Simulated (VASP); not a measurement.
# SnGeH2 in VASP: notebook

The runs below take SnGeH2 through single point, relaxation of the atoms, with PBE+D3(BJ).

Everything below comes from runs of VASP 6.6.1. Logs are shortened: lines on timing, memory, paths and dates and some standing lists are left out, and cuts for length are marked.

## (1) The undisturbed slab

The cell holds a slab with vacuum, 4 atoms: a = 4.366 Å, b = 4.366 Å, c = 32.000 Å, α = 90.00°, β = 90.00°, γ = 120.00°.

The cell was built by a generator and needn't be a form met in nature.

## (2) Single point, PBE+D3(BJ) (biaxial strain +0.040, atoms relaxed)

File INCAR:

```
SYSTEM = SnGeH2
PREC     = Accurate       ! precision mode
ENCUT    = 520            ! plane-wave cutoff, eV
EDIFF    = 1E-6           ! SCF threshold, eV
ISMEAR   = 0              ! smearing method
SIGMA    = 0.02           ! smearing width, eV
LREAL    = .FALSE.        ! projectors in reciprocal space
LASPH    = .TRUE.         ! aspherical terms in the spheres
NELM     = 100            ! most SCF steps
ALGO     = Fast           ! electronic algorithm
ISIF     = 2              ! what is computed and relaxed
LWAVE    = .FALSE.        ! write WAVECAR
LCHARG   = .TRUE.         ! write CHGCAR
LDIPOL   = .TRUE.       
IDIPOL   = 3            
DIPOL    = 0.5 0.5 0.499
GGA      = PE             ! functional
IVDW     = 12             ! dispersion correction
LELF     = .TRUE.         ! ELF
LVHAR    = .TRUE.       
LVACPOTAV= .TRUE.       
NBANDS   = 23             ! bands
```

File KPOINTS:

```
regular mesh
0
G
  9 9 1
  0 0 0
```

File POSCAR:

```
SnGeH2
1.0
    4.5401365050      0.0000000000      0.0000000000
   -2.2700682525      3.9318735499      0.0000000000
    0.0000000000      0.0000000000     32.0000000000
Ge Sn H
1 1 2
Direct
    0.3333333333      0.6666666667      0.5111223542
    0.6666666667      0.3333333333      0.4887282536
    0.3333333333      0.6666666667      0.5598200679
    0.6666666667      0.3333333333      0.4343918244
```

Potentials or basis: VASP PAW PBE potentials, release 64 (Ge_d, Sn_d, H).

Run with:

```bash
$ cat potpaw_PBE.64/Ge_d/POTCAR potpaw_PBE.64/Sn_d/POTCAR potpaw_PBE.64/H/POTCAR > POTCAR
$ mpirun -np 1 vasp_std > vasp.out
```

OUTCAR:

```text
SYSTEM = SnGeH2
   PREC = Accurate
   ENCUT = 520
   EDIFF = 1E-6
   ISMEAR = 0
   LREAL = .FALSE.
   LASPH = .TRUE.
   NELM = 100
   ISIF = 2
   GGA = PE
   IVDW = 12
 IVDW          = 12

 ion  position               nearest neighbor table
   1  0.333  0.667  0.511-   3 1.56   2 2.72   2 2.72   2 2.72
   2  0.667  0.333  0.489-   4 1.74   1 2.72   1 2.72   1 2.72
   3  0.333  0.667  0.560-   1 1.56
   4  0.667  0.333  0.434-   2 1.74

  LATTYP: Found a hexagonal cell.
 ALAT       =     4.5401365050
 C/A-ratio  =     7.0482462289

  Lattice vectors:

 A1 = (   4.5401365050,   0.0000000000,   0.0000000000)
 A2 = (  -2.2700682525,   3.9318735499,   0.0000000000)
 A3 = (   0.0000000000,   0.0000000000,  32.0000000000)

Analysis of symmetry for initial positions (statically):
=====================================================================
 Subroutine PRICEL returns:
 Original cell was already a primitive cell.

 Routine SETGRP: Setting up the symmetry group for a
 hexagonal supercell.

 Subroutine GETGRP returns: Found  6 space group operations
 (whereof  6 operations were pure point group operations)
 out of a pool of 24 trial point group operations.

The static configuration has the point symmetry C_3v.

Analysis of symmetry for dynamics (positions and initial velocities):
=====================================================================
 Subroutine PRICEL returns:
 Original cell was already a primitive cell.

 Routine SETGRP: Setting up the symmetry group for a
 hexagonal supercell.

 Subroutine GETGRP returns: Found  6 space group operations
 (whereof  6 operations were pure point group operations)
 out of a pool of 24 trial point group operations.

The dynamic configuration has the point symmetry C_3v.

 Subroutine INISYM returns: Found  6 space group operations
 (whereof  6 operations are pure point group operations),
 and found     1 'primitive' translations

----------------------------------------------------------------------------------------

                                     Primitive cell

  volume of cell :     571.2398

  direct lattice vectors                    reciprocal lattice vectors
     4.540136505  0.000000000  0.000000000     0.220257695  0.127165839  0.000000000
    -2.270068253  3.931873550  0.000000000     0.000000000  0.254331679  0.000000000
     0.000000000  0.000000000 32.000000000     0.000000000  0.000000000  0.031250000

  length of vectors
     4.540136505  4.540136505 32.000000000     0.254331679  0.254331679  0.031250000

  position of ions in fractional coordinates (direct lattice)
     0.333333333  0.666666667  0.511122354
     0.666666667  0.333333333  0.488728254
     0.333333333  0.666666667  0.559820068
     0.666666667  0.333333333  0.434391824

  ion indices of the primitive-cell ions
   primitive index   ion index
                 1           1
                 2           2
                 3           3
                 4           4

----------------------------------------------------------------------------------------

 KPOINTS: regular mesh

Automatic generation of k-mesh.
 Grid dimensions read from file:
 generate k-points for:    9    9    1

 Generating k-lattice:

  Cartesian coordinates                     Fractional coordinates (reciprocal lattice)
     0.024473077  0.014129538  0.000000000     0.111111111  0.000000000  0.000000000
     0.000000000  0.028259075  0.000000000     0.000000000  0.111111111  0.000000000
     0.000000000  0.000000000  0.031250000     0.000000000  0.000000000  1.000000000

  Length of vectors
     0.028259075  0.028259075  0.031250000

  Shift w.r.t. Gamma in fractional coordinates (k-lattice)
     0.000000000  0.000000000  0.000000000

 Subroutine IBZKPT returns following result:
 ===========================================

 Found     12 irreducible k-points:

 Following reciprocal coordinates:
            Coordinates               Weight
  0.000000  0.000000  0.000000      1.000000
  0.111111  0.000000  0.000000      6.000000
  0.222222  0.000000  0.000000      6.000000
  0.333333  0.000000  0.000000      6.000000
  0.444444  0.000000  0.000000      6.000000
  0.111111  0.111111  0.000000      6.000000
  0.222222  0.111111  0.000000     12.000000
  0.333333  0.111111  0.000000     12.000000
  0.444444  0.111111  0.000000      6.000000
  0.222222  0.222222  0.000000      6.000000
  0.333333  0.222222  0.000000     12.000000
  0.333333  0.333333  0.000000      2.000000
   k-points           NKPTS =     12   k-points in BZ     NKDIM =     12   number of bands    NBANDS=     23
   number of dos      NEDOS =    301   number of ions     NIONS =      4
   total plane-waves  NPLWV = 311040
   dimension x,y,z NGX =    36 NGY =   36 NGZ =  240
   dimension x,y,z NGXF=    72 NGYF=   72 NGZF=  480
   ions per type =               1   1   2
   NGX,Y,Z   is equivalent  to a cutoff of  13.18, 13.18, 12.47 a.u.
   NGXF,Y,Z  is equivalent  to a cutoff of  26.36, 26.36, 24.94 a.u.
 SYSTEM =  SnGeH2
   PREC   = accura    normal or accurate (medium, high low for compatibility)
   ISTART =      0    job   : 0-new  1-cont  2-samecut
   ICHARG =      2    charge: 1-file 2-atom 10-const
   ISPIN  =      1    spin polarized calculation?
   LNONCOLLINEAR =      F non collinear calculations
   LSORBIT =      F    spin-orbit coupling
   LASPH  =      T    aspherical Exc in radial PAW
   ENCUT  =  520.0 eV  38.22 Ry    6.18 a.u.   8.44  8.44 59.50*2*pi/ulx,y,z
   NELM   =    100;   NELMIN=  2; NELMDL= -5     # of ELM steps
   EDIFF  = 0.1E-05   stopping-criterion for ELM
   LREAL  =      F    real-space projection
   EDIFFG = 0.1E-04   stopping-criterion for IOM
   NSW    =      0    number of steps for IOM
   IBRION =     -1    ionic relax: 0-MD 1-quasi-New 2-CG
   NFREE  =      0    steps in history (QN), initial steepest desc. (CG)
   ISIF   =      2    stress and relaxation
   ISYM   =      2    0-nonsym 1-usesym 2-fastsym
   POTIM  = 0.5000    time-step for ionic-motion
   TEBEG  =    0.0;   TEEND  =   0.0 temperature during run
   PSTRESS=    0.0 pullay stress
   NELECT =      30.0000    total number of electrons
   NUPDOWN=      -1.0000    fix difference up-down
   EMIN   =  10.00;   EMAX   =-10.00  energy-range for DOS
   EFERMI =   0.00;   METHOD = LEGACY
   ISMEAR =     0;   SIGMA  =   0.02  broadening in eV -4-tet -1-fermi 0-gaus
   EFERMI_NEDOS =   21; number of points for ismear=-14 and -15
   IALGO  =     68    algorithm
   IMIX   =      4    mixing-type and parameters
     AMIX     =   0.40;   BMIX     =  1.00
     AMIX_MAG =   1.60;   BMIX_MAG =  1.00
  volume/ion in A,a.u.               =     142.81       963.73
  Fermi-wavevector in a.u.,A,eV,Ry     =   0.613069  1.158532  5.113793  0.375853
  Thomas-Fermi vector in A             =   1.669585
   LORBIT       =      0    0 simple, 1 ext, 2 COOP (PROOUT), +10 PAW based schemes
   GGA     = PE    functional components
   LHFCALC =     F    Hartree Fock is set to
   AEXX    =    0.0000 exact exchange contribution
   IVDW    =    12    specifies the selected vdW correction
   LEPSILON=     F    determine dielectric tensor
   LRPA    =     F    only Hartree local field effects (RPA)
 non-spin polarized calculation
 RMM-DIIS sequential band-by-band and
 Gauss-broadening in eV      SIGMA  =   0.02
  energy-cutoff  :      520.00
  volume of cell :      571.24
 maximum number of plane-waves:     15497
 NGX is ok and might be reduce to    36
   NGX = 17   NGY = 17   NGZ =119

 number of electron      30.0000009 magnetization

 dipolmoment           0.000000      0.000000     -0.019444 electrons x Angstroem

 Free energy of the ion-electron system (eV)
  ---------------------------------------------------
  ext. energy  EPLUGINS =         0.00000000
  ---------------------------------------------------
  free energy    TOTEN  =       -14.41950460 eV

  energy without entropy =      -14.41950460  energy(sigma->0) =      -14.41950460

 E-fermi :  -4.0547     XC(G=0):  -1.5151

 val. band max:       -4.1513402514   @ k =   0.0000   0.0000   0.0000
 cond. band min:      -3.9309064065   @ k =   0.0000   0.0000   0.0000
 fundamental gap:      0.2204338449
 Fermi energy:        -4.0547078199

 k-point     1 :       0.0000    0.0000    0.0000
  band No.  band energies     occupation
      1     -27.9430      2.00000
      2     -27.9430      2.00000
      3     -27.9122      2.00000
      4     -27.8786      2.00000
      5     -27.8786      2.00000
      6     -24.8743      2.00000
[... 15 lines left out ...]
     22       1.1460      0.00000
     23       1.4979      0.00000

 k-point     2 :       0.1111    0.0000    0.0000
  band No.  band energies     occupation
      1     -27.9431      2.00000
      2     -27.9431      2.00000
      3     -27.9123      2.00000
      4     -27.8786      2.00000
      5     -27.8785      2.00000
      6     -24.8751      2.00000
[... 15 lines left out ...]
     22       1.2249      0.00000
     23       1.5579      0.00000

 k-point     3 :       0.2222    0.0000    0.0000
  band No.  band energies     occupation
      1     -27.9435      2.00000
      2     -27.9434      2.00000
      3     -27.9124      2.00000
      4     -27.8786      2.00000
      5     -27.8783      2.00000
      6     -24.8767      2.00000
[... 15 lines left out ...]
     22       1.5081      0.00000
     23       1.8326      0.00000

 k-point     4 :       0.3333    0.0000    0.0000
  band No.  band energies     occupation
      1     -27.9438      2.00000
      2     -27.9436      2.00000
      3     -27.9126      2.00000
      4     -27.8785      2.00000
      5     -27.8780      2.00000
      6     -24.8781      2.00000
[... 15 lines left out ...]
     22       2.1108      0.00000
     23       2.3936      0.00000

 k-point     5 :       0.4444    0.0000    0.0000
  band No.  band energies     occupation
      1     -27.9441      2.00000
      2     -27.9438      2.00000
      3     -27.9127      2.00000
      4     -27.8785      2.00000
      5     -27.8778      2.00000
      6     -24.8789      2.00000
[... 15 lines left out ...]
     22       2.8891      0.00000
     23       3.0934      0.00000

 k-point     6 :       0.1111    0.1111    0.0000
  band No.  band energies     occupation
      1     -27.9436      2.00000
      2     -27.9430      2.00000
      3     -27.9123      2.00000
      4     -27.8786      2.00000
      5     -27.8783      2.00000
      6     -24.8761      2.00000
[... 15 lines left out ...]
     22       1.3997      0.00000
     23       1.7196      0.00000

 k-point     7 :       0.2222    0.1111    0.0000
  band No.  band energies     occupation
      1     -27.9443      2.00000
      2     -27.9429      2.00000
      3     -27.9125      2.00000
      4     -27.8786      2.00000
      5     -27.8781      2.00000
      6     -24.8773      2.00000
[... 15 lines left out ...]
     22       1.8633      0.00000
     23       2.2322      0.00000

 k-point     8 :       0.3333    0.1111    0.0000
  band No.  band energies     occupation
      1     -27.9450      2.00000
      2     -27.9428      2.00000
      3     -27.9126      2.00000
      4     -27.8785      2.00000
      5     -27.8778      2.00000
      6     -24.8782      2.00000
[... 15 lines left out ...]
     22       2.5508      0.00000
     23       2.7997      0.00000

 k-point     9 :       0.4444    0.1111    0.0000
  band No.  band energies     occupation
      1     -27.9452      2.00000
      2     -27.9428      2.00000
      3     -27.9127      2.00000
      4     -27.8785      2.00000
      5     -27.8777      2.00000
      6     -24.8786      2.00000
[... 15 lines left out ...]
     22       3.2210      0.00000
     23       3.3552      0.00000

 k-point    10 :       0.2222    0.2222    0.0000
  band No.  band energies     occupation
      1     -27.9454      2.00000
      2     -27.9424      2.00000
      3     -27.9126      2.00000
      4     -27.8785      2.00000
      5     -27.8778      2.00000
      6     -24.8776      2.00000
[... 15 lines left out ...]
     22       2.4296      0.00000
     23       2.6869      0.00000

 k-point    11 :       0.3333    0.2222    0.0000
  band No.  band energies     occupation
      1     -27.9460      2.00000
      2     -27.9420      2.00000
      3     -27.9127      2.00000
      4     -27.8785      2.00000
      5     -27.8777      2.00000
      6     -24.8778      2.00000
[... 15 lines left out ...]
     22       2.9836      0.00000
     23       3.5237      0.00000

 k-point    12 :       0.3333    0.3333    0.0000
  band No.  band energies     occupation
      1     -27.9465      2.00000
      2     -27.9417      2.00000
      3     -27.9127      2.00000
      4     -27.8785      2.00000
      5     -27.8776      2.00000
      6     -24.8775      2.00000
[... 15 lines left out ...]
     22       3.2416      0.00000
     23       3.4073      0.00000

------------------------ aborting loop because EDIFF is reached ----------------------------------------

 vacuum level on the upper side and lower side of the slab       (xc-potential included)        -0.189        -0.058

 Edisp (eV)   -0.31069

 E8    (eV) :    -0.1406

  FORCE on cell =-STRESS in cart. coord.  units (eV):
  Direction    XX          YY          ZZ          XY          YZ          ZX
  --------------------------------------------------------------------------------------
  -------------------------------------------------------------------------------------
  Total      -1.76402    -1.76402    -0.11142     0.00000     0.00000     0.00000
  in kB      -4.94760    -4.94760    -0.31249     0.00000     0.00000     0.00000
  external pressure =       -3.40 kB  Pullay stress =        0.00 kB

 VOLUME and BASIS-vectors are now :
 -----------------------------------------------------------------------------
  energy-cutoff  :      520.00
  volume of cell :      571.24
      direct lattice vectors                 reciprocal lattice vectors
     4.540136505  0.000000000  0.000000000     0.220257695  0.127165839  0.000000000
    -2.270068253  3.931873550  0.000000000     0.000000000  0.254331679  0.000000000
     0.000000000  0.000000000 32.000000000     0.000000000  0.000000000  0.031250000

 POSITION                                       TOTAL-FORCE (eV/Angst)
 -----------------------------------------------------------------------------------
     -0.00000      2.62125     16.35592         0.000000     -0.000000      0.031946
      2.27007      1.31062     15.63930        -0.000000     -0.000000     -0.017431
     -0.00000      2.62125     17.91424        -0.000000      0.000000     -0.029640
      2.27007      1.31062     13.90054        -0.000000      0.000000      0.015125
 -----------------------------------------------------------------------------------
    total drift:                                0.000000     -0.000000      0.001515

  FREE ENERGIE OF THE ION-ELECTRON SYSTEM (eV)
  ---------------------------------------------------
  free  energy   TOTEN  =       -14.7301973454 eV

  energy  without entropy=      -14.7301973454  energy(sigma->0) =      -14.73019735

 vacuum level on the upper side and lower side of the slab         0.940         1.137
```

Wall time 2.8 min (1 thread of Intel Xeon 6975P-C (Granite Rapids), shared host); peak memory 0.77 GiB.

What came out:

```
Free energy                            : -14.7302 eV
Largest force                          : 0.032 eV/Å
Band gap on the k mesh                 : 0.22 eV, direct
Dispersion energy per atom             : -0.078 eV
Ionisation potential of the upper face : 5.09 eV
```

Forces on the atoms (eV/Å):
```
Ge   0.000  0.000  0.032
Sn   0.000  0.000 -0.017
H    0.000  0.000 -0.030
H    0.000  0.000  0.015
```

Caveat: spin-orbit coupling is left out, which moves the levels of the heavy elements.

[end of part 1 of 2]
